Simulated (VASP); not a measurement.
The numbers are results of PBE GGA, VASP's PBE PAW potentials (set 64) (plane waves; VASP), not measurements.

The input files of a VASP run:

**POSCAR**
```
BAs
1
    0.0000000000     2.4241664348     2.4241664348
    2.4241664348     0.0000000000     2.4241664348
    2.4241664348     2.4241664348     0.0000000000
B As
1 1
Direct
  0.0000000000   0.0000000000   0.0000000000
  0.2500000000   0.2500000000   0.2500000000
```

**INCAR**
```
! general
SYSTEM   =  BAs
PREC     =  Accurate
ENCUT    =  520
LREAL    =  .FALSE.
LASPH    =  .TRUE.

! electronic loop
EDIFF    =  1E-8
NELM     =  100
ALGO     =  Normal
LMAXMIX  =  4

! smearing
ISMEAR   =  0
SIGMA    =  0.05

! functional
GGA      =  PE

! ions
IBRION   =  1
NSW      =  30
ISIF     =  2
EDIFFG   =  -0.001

! output
LWAVE    =  .FALSE.
LCHARG   =  .FALSE.
```

### KPOINTS
```
Automatic mesh
0
Gamma
9 9 9
0 0 0
```

POTCAR, in this order: B As (PBE.64 set). Program: vasp_std.

What VASP printed:

File OSZICAR:
```
       N       E                     dE             d eps       ncg     rms          rms(c)
DAV:   1     0.149441075520E+02    0.14944E+02   -0.38185E+03   560   0.875E+02
DAV:   2    -0.116403534356E+02   -0.26584E+02   -0.26230E+02   912   0.109E+02
DAV:   3    -0.119649739426E+02   -0.32462E+00   -0.32462E+00   608   0.168E+01
DAV:   4    -0.119654908144E+02   -0.51687E-03   -0.51687E-03   856   0.758E-01
DAV:   5    -0.119654908997E+02   -0.85315E-07   -0.85315E-07   592   0.780E-03    0.463E+00
DAV:   6    -0.114633707799E+02    0.50212E+00   -0.16833E+00   576   0.656E+00    0.230E+00
DAV:   7    -0.114145203125E+02    0.48850E-01   -0.17253E-01   792   0.254E+00    0.923E-01
DAV:   8    -0.114082385744E+02    0.62817E-02   -0.20879E-02   608   0.101E+00    0.109E-01
DAV:   9    -0.114085507779E+02   -0.31220E-03   -0.62765E-04   704   0.196E-01    0.607E-02
DAV:  10    -0.114087388497E+02   -0.18807E-03   -0.30198E-04   688   0.127E-01    0.157E-02
DAV:  11    -0.114087450821E+02   -0.62323E-05   -0.12969E-05   832   0.277E-02    0.125E-02
DAV:  12    -0.114087448281E+02    0.25399E-06   -0.24837E-06   584   0.112E-02    0.201E-03
DAV:  13    -0.114087448475E+02   -0.19389E-07   -0.69895E-08   864   0.218E-03    0.101E-03
DAV:  14    -0.114087449669E+02   -0.11941E-06   -0.15252E-08   488   0.932E-04    0.496E-05
DAV:  15    -0.114087449613E+02    0.55569E-08   -0.58093E-10   288   0.212E-04
   1 F= -.11408745E+02 E0= -.11408745E+02  d E =-.114087E+02
```

File OUTCAR:
```
------------------------ aborting loop because EDIFF is reached ----------------------------------------
  FORCE on cell =-STRESS in cart. coord.  units (eV):
  Direction    XX          YY          ZZ          XY          YZ          ZX
  --------------------------------------------------------------------------------------
  Total       -0.4451828     -0.4451828     -0.4451828      0.0000000      0.0000000     -0.0000000
  in kB      -25.0340835    -25.0340835    -25.0340835      0.0000000      0.0000000     -0.0000000
  external PRESSURE =     -25.0340835 kB  Pullay stress =       0.0000000 kB
  volume of cell :       28.49
      direct lattice vectors                 reciprocal lattice vectors
     0.000000000  2.424166435  2.424166435    -0.206256465  0.206256465  0.206256465
     2.424166435  0.000000000  2.424166435     0.206256465 -0.206256465  0.206256465
     2.424166435  2.424166435  0.000000000     0.206256465  0.206256465 -0.206256465
  FREE ENERGIE OF THE ION-ELECTRON SYSTEM (eV)
  ---------------------------------------------------
  free  energy   TOTEN  =       -11.4087449613 eV

  energy  without entropy=      -11.4087449613  energy(sigma->0) =      -11.40874496

 reached required accuracy - stopping structural energy minimisation
```
(Selected blocks of OUTCAR.)

The compound is BAs in the zinc blende structure. This cell is one point of a volume scan, at 1.02 of the reference volume. The start is the result of an earlier pass.
